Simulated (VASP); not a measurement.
# TaPt2N3 (Cm) in VASP: single point with PBEsol

Aim: the single point of TaPt2N3 with PBEsol.

All numbers are computed with VASP 6.6.1; they aren't measurements. Logs are shortened: lines on timing, memory, paths and dates and some standing lists are left out, and cuts for length are marked.

## Step 1: The cell of the first run

It takes space group Cm (No. 8, monoclinic). The conventional cell has a = 5.257 Å, b = 6.453 Å, c = 4.136 Å, α = 90.00°, β = 92.89°, γ = 90.00°. Ta (site symmetry m) has 5 N at 2.08 to 2.17 Å and 2 Pt at 2.73 Å within 2.8 Å. Pt (site symmetry 1) has 4 N at 2.05 to 2.24 Å and 3 Pt at 2.61 to 2.70 Å and 1 Ta at 2.73 Å within 2.8 Å. Within 2.7 Å of N (site symmetry 1) lie 2 Pt at 2.05 to 2.15 Å and 2 Ta at 2.08 to 2.17 Å and 3 N at 2.60 to 2.65 Å. N (site symmetry m) has 4 Pt at 2.11 to 2.24 Å and 1 Ta at 2.12 Å and 2 N at 2.60 Å within 2.8 Å.

## Step 2: Single point, PBEsol

INCAR

```
SYSTEM = TaPt2N3
PREC     = Accurate       ! precision mode
ENCUT    = 520            ! plane-wave cutoff, eV
EDIFF    = 1E-6           ! SCF threshold, eV
ISMEAR   = -1             ! smearing method
SIGMA    = 0.05           ! smearing width, eV
LREAL    = .FALSE.        ! projectors in reciprocal space
LASPH    = .TRUE.         ! aspherical terms in the spheres
NELM     = 80             ! most SCF steps
ALGO     = Normal         ! electronic algorithm
ISIF     = 2              ! what is computed and relaxed
LWAVE    = .FALSE.        ! write WAVECAR
LCHARG   = .FALSE.        ! write CHGCAR
GGA      = PS             ! functional
NBANDS   = 32             ! bands
```

KPOINTS

```
regular mesh
0
G
  4 4 4
  0 0 0
```

POSCAR

```
TaPt2N3
1.0
    2.6278279047     -3.2263461179      0.0654277071
    2.6278845748      3.2261665625      0.0655092758
    0.1055963499     -0.0000639795      4.1343876855
Ta Pt N
1 2 3
Direct
    0.1772775651      0.1778842686     -0.0533406077
    0.6045439323      0.0095640789      0.5000167463
    0.0089560719      0.6051817186      0.5000434204
    0.6475160904      0.0937484466      0.0089534848
    0.0931360333      0.6481292727      0.0089889325
    0.4618906039      0.4625029128      0.5635568508
```

Potentials or basis: VASP PAW PBE potentials, release 64 (Ta_pv, Pt, N).

On the command line:

```
> cat potpaw_PBE.64/Ta_pv/POTCAR potpaw_PBE.64/Pt/POTCAR potpaw_PBE.64/N/POTCAR > POTCAR
> mpirun -np 1 vasp_std > vasp.out
```

OUTCAR:

```text
SYSTEM = TaPt2N3
   PREC = Accurate
   ENCUT = 520
   EDIFF = 1E-6
   ISMEAR = -1
   LREAL = .FALSE.
   LASPH = .TRUE.
   NELM = 80
   ISIF = 2
   GGA = PS

 ion  position               nearest neighbor table
   1  0.177  0.178  0.947-   4 2.08   5 2.08   6 2.12   5 2.17   4 2.17   3 2.73   2 2.73   3 3.04
                             2 3.05   2 3.09   3 3.09   3 3.21   2 3.21
   2  0.605  0.010  0.500-   4 2.05   6 2.11   4 2.15   6 2.24   3 2.61   3 2.70   3 2.70   1 2.73
                             1 3.05   1 3.09   1 3.21
   3  0.009  0.605  0.500-   5 2.05   6 2.11   5 2.15   6 2.24   2 2.61   2 2.70   2 2.70   1 2.73
                             1 3.04   1 3.09   1 3.21
   4  0.648  0.094  0.009-   2 2.05   1 2.08   2 2.15   1 2.17
   5  0.093  0.648  0.009-   3 2.05   1 2.08   3 2.15   1 2.17
   6  0.462  0.463  0.564-   2 2.11   3 2.11   1 2.12   2 2.24   3 2.24

  LATTYP: Found a base centered monoclinic cell.
 ALAT       =    17.1037430321
 B/A-ratio  =     0.3772573447
 C/A-ratio  =     0.2418029770
 COS(beta)  =    -0.9517131586

  Lattice vectors:

 A1 = (   2.4166352049,  -3.2262181589,  -8.2033476639)
 A2 = (   2.4166918750,   3.2262945215,  -8.2032660952)
 A3 = (   0.1055963499,  -0.0000639795,   4.1343876855)

Analysis of symmetry for initial positions (statically):
=====================================================================
 Subroutine PRICEL returns:
 Original cell was already a primitive cell.

 Routine SETGRP: Setting up the symmetry group for a
 base centered monoclinic supercell.

 Subroutine GETGRP returns: Found  1 space group operations
 (whereof  1 operations were pure point group operations)
 out of a pool of  4 trial point group operations.

The static configuration has the point symmetry C_1 .

Analysis of symmetry for dynamics (positions and initial velocities):
=====================================================================
 Subroutine PRICEL returns:
 Original cell was already a primitive cell.

 Routine SETGRP: Setting up the symmetry group for a
 base centered monoclinic supercell.

 Subroutine GETGRP returns: Found  1 space group operations
 (whereof  1 operations were pure point group operations)
 out of a pool of  4 trial point group operations.

The dynamic configuration has the point symmetry C_1 .

 Subroutine INISYM returns: Found  1 space group operations
 (whereof  1 operations are pure point group operations),
 and found     1 'primitive' translations

----------------------------------------------------------------------------------------

                                     Primitive cell

  volume of cell :      70.0592

  direct lattice vectors                    reciprocal lattice vectors
     2.627827905 -3.226346118  0.065427707     0.190385069 -0.154979996 -0.004865021
     2.627884575  3.226166563  0.065509276     0.190395546  0.154976775 -0.004860492
     0.105596350 -0.000063979  4.134387686    -0.006029704 -0.000003007  0.242027790

  length of vectors
     4.161618622  4.161516490  4.135735984     0.245538067  0.245544067  0.242102888

  position of ions in fractional coordinates (direct lattice)
     0.177277565  0.177884269  0.946659392
     0.604543932  0.009564079  0.500016746
     0.008956072  0.605181719  0.500043420
     0.647516090  0.093748447  0.008953485
     0.093136033  0.648129273  0.008988933
     0.461890604  0.462502913  0.563556851

  ion indices of the primitive-cell ions
   primitive index   ion index
                 1           1
                 2           2
                 3           3
                 4           4
                 5           5
                 6           6

----------------------------------------------------------------------------------------

 KPOINTS: regular mesh

Automatic generation of k-mesh.
 Grid dimensions read from file:
 generate k-points for:    4    4    4

 Generating k-lattice:

  Cartesian coordinates                     Fractional coordinates (reciprocal lattice)
     0.047596267 -0.038744999 -0.001216255     0.250000000 -0.000000000  0.000000000
     0.047598886  0.038744194 -0.001215123     0.000000000  0.250000000  0.000000000
    -0.001507426 -0.000000752  0.060506947    -0.000000000  0.000000000  0.250000000

  Length of vectors
     0.061384517  0.061386017  0.060525722

  Shift w.r.t. Gamma in fractional coordinates (k-lattice)
     0.000000000  0.000000000  0.000000000

 Subroutine IBZKPT returns following result:
 ===========================================

 Found     36 irreducible k-points:

 Following reciprocal coordinates:
            Coordinates               Weight
  0.000000  0.000000  0.000000      1.000000
  0.250000 -0.000000  0.000000      2.000000
 -0.000000 -0.250000  0.000000      2.000000
  0.500000 -0.000000  0.000000      1.000000
  0.000000  0.500000  0.000000      1.000000
  0.250000  0.250000  0.000000      2.000000
[... 16 lines left out ...]
  0.500000  0.500000  0.250000      2.000000
 -0.250000  0.500000  0.250000      2.000000
 [... further k-points ...]
   k-points           NKPTS =     36   k-points in BZ     NKDIM =     36   number of bands    NBANDS=     32
   number of dos      NEDOS =    301   number of ions     NIONS =      6
   total plane-waves  NPLWV =  32768
   dimension x,y,z NGX =    32 NGY =   32 NGZ =   32
   dimension x,y,z NGXF=    64 NGYF=   64 NGZF=   64
   ions per type =               1   2   3
   NGX,Y,Z   is equivalent  to a cutoff of  12.78, 12.78, 12.86 a.u.
   NGXF,Y,Z  is equivalent  to a cutoff of  25.57, 25.57, 25.73 a.u.
 SYSTEM =  TaPt2N3
   PREC   = accura    normal or accurate (medium, high low for compatibility)
   ISTART =      0    job   : 0-new  1-cont  2-samecut
   ICHARG =      2    charge: 1-file 2-atom 10-const
   ISPIN  =      1    spin polarized calculation?
   LNONCOLLINEAR =      F non collinear calculations
   LSORBIT =      F    spin-orbit coupling
   LASPH  =      T    aspherical Exc in radial PAW
   ENCUT  =  520.0 eV  38.22 Ry    6.18 a.u.   7.74  7.74  7.69*2*pi/ulx,y,z
   NELM   =     80;   NELMIN=  2; NELMDL= -5     # of ELM steps
   EDIFF  = 0.1E-05   stopping-criterion for ELM
   LREAL  =      F    real-space projection
[... 7 lines left out ...]
   TEBEG  =    0.0;   TEEND  =   0.0 temperature during run
   PSTRESS=    0.0 pullay stress
   NELECT =      46.0000    total number of electrons
   NUPDOWN=      -1.0000    fix difference up-down
   EMIN   =  10.00;   EMAX   =-10.00  energy-range for DOS
   EFERMI =   0.00;   METHOD = LEGACY
   ISMEAR =    -1;   SIGMA  =   0.05  broadening in eV -4-tet -1-fermi 0-gaus
   EFERMI_NEDOS =   21; number of points for ismear=-14 and -15
   IALGO  =     38    algorithm
   IMIX   =      4    mixing-type and parameters
     AMIX     =   0.40;   BMIX     =  1.00
     AMIX_MAG =   1.60;   BMIX_MAG =  1.00
  volume/ion in A,a.u.               =      11.68        78.80
  Fermi-wavevector in a.u.,A,eV,Ry     =   1.422893  2.688879 27.546704  2.024626
  Thomas-Fermi vector in A             =   2.543549
   LORBIT       =      0    0 simple, 1 ext, 2 COOP (PROOUT), +10 PAW based schemes
   GGA     = PS    functional components
   LHFCALC =     F    Hartree Fock is set to
   AEXX    =    0.0000 exact exchange contribution
   IVDW    =     0    specifies the selected vdW correction
   LEPSILON=     F    determine dielectric tensor
   LRPA    =     F    only Hartree local field effects (RPA)
 non-spin polarized calculation
  energy-cutoff  :      520.00
  volume of cell :       70.06
 maximum number of plane-waves:      1900
 NGX is ok and might be reduce to    32
   NGX = 15   NGY = 15   NGZ = 15

 number of electron      45.9999997 magnetization

 Free energy of the ion-electron system (eV)
  ---------------------------------------------------
  ext. energy  EPLUGINS =         0.00000000
  ---------------------------------------------------
  free energy    TOTEN  =       -50.70793087 eV

  energy without entropy =      -50.69483691  energy(sigma->0) =      -50.70138389

 E-fermi :   8.3609     XC(G=0): -12.8806

 val. band max:        8.3366258593   @ k =   0.0000  -0.2500   0.5000
 cond. band min:       8.5196801651   @ k =   0.0000   0.0000   0.5000
 fundamental gap:      0.1830543058
 Fermi energy:         8.3609416301

 k-point     1 :       0.0000    0.0000    0.0000
  band No.  band energies     occupation
      1     -27.0341      2.00000
      2     -26.8199      2.00000
      3     -26.8011      2.00000
      4      -8.5627      2.00000
      5      -6.8460      2.00000
      6      -6.3041      2.00000
[... 24 lines left out ...]
     31      13.8074      0.00000
     32      15.0904      0.00000

 k-point     2 :       0.2500   -0.0000    0.0000
  band No.  band energies     occupation
      1     -27.0340      2.00000
      2     -26.8350      2.00000
      3     -26.8044      2.00000
      4      -8.1636      2.00000
      5      -6.7689      2.00000
      6      -6.2593      2.00000
[... 24 lines left out ...]
     31      14.2852      0.00000
     32      14.8422      0.00000

 k-point     3 :      -0.0000   -0.2500    0.0000
  band No.  band energies     occupation
      1     -27.0340      2.00000
      2     -26.8350      2.00000
      3     -26.8044      2.00000
      4      -8.1635      2.00000
      5      -6.7687      2.00000
      6      -6.2594      2.00000
[... 24 lines left out ...]
     31      14.2849      0.00000
     32      14.8421      0.00000

 k-point     4 :       0.5000   -0.0000    0.0000
  band No.  band energies     occupation
      1     -27.0338      2.00000
      2     -26.8530      2.00000
      3     -26.8047      2.00000
      4      -7.5821      2.00000
      5      -6.9431      2.00000
      6      -6.1040      2.00000
[... 24 lines left out ...]
     31      13.7474      0.00000
     32      14.7524      0.00000

 k-point     5 :       0.0000    0.5000    0.0000
  band No.  band energies     occupation
      1     -27.0338      2.00000
      2     -26.8530      2.00000
      3     -26.8047      2.00000
      4      -7.5819      2.00000
      5      -6.9430      2.00000
      6      -6.1042      2.00000
[... 584 lines left out ...]
     31      14.7819      0.00000
     32      16.0772      0.00000

 k-point    22 :      -0.2500    0.2500   -0.2500
  band No.  band energies     occupation
      1     -27.0428      2.00000
      2     -26.8413      2.00000
      3     -26.8134      2.00000
      4      -7.5860      2.00000
      5      -6.5125      2.00000
      6      -5.8180      2.00000
[... 24 lines left out ...]
     31      14.7818      0.00000
     32      16.0773      0.00000

 k-point    23 :       0.5000    0.5000    0.2500
  band No.  band energies     occupation
      1     -27.0407      2.00000
      2     -26.8620      2.00000
      3     -26.8260      2.00000
      4      -6.8410      2.00000
      5      -6.1653      2.00000
      6      -5.6497      2.00000
[... 24 lines left out ...]
     31      15.1014      0.00000
     32      16.1037      0.00000

 k-point    24 :      -0.2500    0.5000    0.2500
  band No.  band energies     occupation
      1     -27.0419      2.00000
      2     -26.8541      2.00000
      3     -26.8180      2.00000
      4      -7.1396      2.00000
      5      -6.3644      2.00000
      6      -5.8295      2.00000
[... 24 lines left out ...]
     31      14.5235      0.00000
     32      15.4738      0.00000

 [... further k-points ...]

------------------------ aborting loop because EDIFF is reached ----------------------------------------

  FORCE on cell =-STRESS in cart. coord.  units (eV):
  Direction    XX          YY          ZZ          XY          YZ          ZX
  --------------------------------------------------------------------------------------
  -------------------------------------------------------------------------------------
  Total        0.0441633      0.1862427      0.1924539     -0.0005995     -0.0000795     -0.0422093
  in kB        1.0099655      4.2591662      4.4012091     -0.0137093     -0.0018176     -0.9652808
  external PRESSURE =       3.2234469 kB  Pullay stress =       0.0000000 kB

 VOLUME and BASIS-vectors are now :
 -----------------------------------------------------------------------------
  energy-cutoff  :      520.00
  volume of cell :       70.06
      direct lattice vectors                 reciprocal lattice vectors
     2.627827905 -3.226346118  0.065427707     0.190385069 -0.154979996 -0.004865021
     2.627884575  3.226166563  0.065509276     0.190395546  0.154976775 -0.004860492
     0.105596350 -0.000063979  4.134387686    -0.006029704 -0.000003007  0.242027790

 POSITION                                       TOTAL-FORCE (eV/Angst)
 -----------------------------------------------------------------------------------
      1.03328      0.00186      3.93711        -0.015678      0.000041      0.009362
      1.66657     -1.91964      2.10744        -0.007627     -0.025672      0.005413
      1.66669      1.92349      2.10760        -0.008718      0.025345      0.005409
      1.94887     -1.78666      0.08552         0.001584     -0.010258     -0.006721
      1.94890      1.79048      0.08572         0.001573      0.010139     -0.007762
      2.48868      0.00186      2.39048         0.028866      0.000406     -0.005701
 -----------------------------------------------------------------------------------
    total drift:                                0.000027      0.000051      0.000048

  FREE ENERGIE OF THE ION-ELECTRON SYSTEM (eV)
  ---------------------------------------------------
  free  energy   TOTEN  =       -50.7079308696 eV

  energy  without entropy=      -50.6948369139  energy(sigma->0) =      -50.70138389
```

It took 27 s on 1 thread of Intel Xeon 6975P-C (Granite Rapids), shared host; peak memory 0.22 GiB.

Results:

| Property | Result |
| --- | --- |
| Free energy | -50.7079 eV |
| Pressure | 0.3 GPa |
| Largest force | 0.029 eV/Å |
| Band gap on the k mesh | zero (bands 23 and 24 overlap by 1.16 eV) |

Forces on the atoms (eV/Å):
```
Ta  -0.016  0.000  0.009
Pt  -0.008 -0.026  0.005
Pt  -0.009  0.025  0.005
N    0.002 -0.010 -0.007
N    0.002  0.010 -0.008
N    0.029  0.000 -0.006
```

Caveat: the k points lie up to 0.39 Å⁻¹ apart, too coarse for converged energies and pressures of a metal; the PAW data sets were made with another functional, which shifts forces and pressure a little; spin-orbit coupling is left out, which moves the levels of the heavy elements.

The gap in the log of VASP goes by the Fermi energy; the results here count the filled bands.